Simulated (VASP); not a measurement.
Crystal: Hf2Sb.

```
CELL_PARAMETERS angstrom
4.64470 0.00000 0.00000
0.00000 4.64470 0.00000
0.00000 0.00000 3.06274
ATOMIC_POSITIONS crystal
Hf 0.50000 0.00000 0.50000
Hf 0.00000 0.50000 0.50000
Sb 0.00000 0.00000 0.00000
```

The cell was built by a generator and needn't be a form met in nature.

* Program: VASP 6.6.1
* Task: relaxation of cell and atoms
* Functional: LDA
* Potentials or basis: VASP PAW LDA potentials, release 64 (Hf_pv, Sb)
* Cutoff: 600 eV
* k mesh: 6 × 6 × 9
* Occupations: methfessel-paxton, width 0.2 eV
* Spin: no spin polarisation

At the start: pressure 11.5 GPa; volume 22.02 Å³/atom.

How do energy, volume and symmetry change on relaxing?

Over 11 steps the energy falls by 344.5 meV/atom and the volume is 23.86 Å³/atom (+8.3 %); space group P4/mmm (No. 123, to 0.05 Å).

Step by step:
```csv
step,energy change (eV),largest force (eV/Å),pressure (GPa),volume (Å³)
1,0.0000,0.0000,11.53,66.07
2,-0.2082,0.0000,-11.10,82.12
3,-0.4118,0.0000,-3.99,74.80
4,-0.8256,0.0000,-2.74,73.43
5,-1.0186,0.0000,-0.09,71.57
6,-1.0287,0.0000,1.47,70.62
7,-1.0306,0.0000,1.16,70.81
8,-1.0262,0.0000,-1.60,72.69
9,-1.0332,0.0000,0.08,71.52
10,-1.0333,0.0000,0.02,71.56
11,-1.0334,0.0000,-0.03,71.58
```

Final structure:
```cif
data_structure
_symmetry_space_group_name_H-M 'P 1'
_symmetry_Int_Tables_number 1
_cell_length_a 4.2828
_cell_length_b 4.2828
_cell_length_c 3.9025
_cell_angle_alpha 90.000
_cell_angle_beta 90.000
_cell_angle_gamma 90.000
_cell_volume 71.58
loop_
_atom_site_label
_atom_site_type_symbol
_atom_site_fract_x
_atom_site_fract_y
_atom_site_fract_z
_atom_site_occupancy
Hf1 Hf 0.50000 0.00000 0.50000 1
Hf2 Hf 0.00000 0.50000 0.50000 1
Sb1 Sb 0.00000 0.00000 0.00000 1
```

Time and hardware: the LDA cell relaxation behind this (3 atoms in its input) took 3.3 min on one MPI rank of Intel Xeon 6975P-C (Granite Rapids). The command was `mpirun -np 1 vasp_std > vasp.out`. The host was shared with other jobs, which can slow a run.
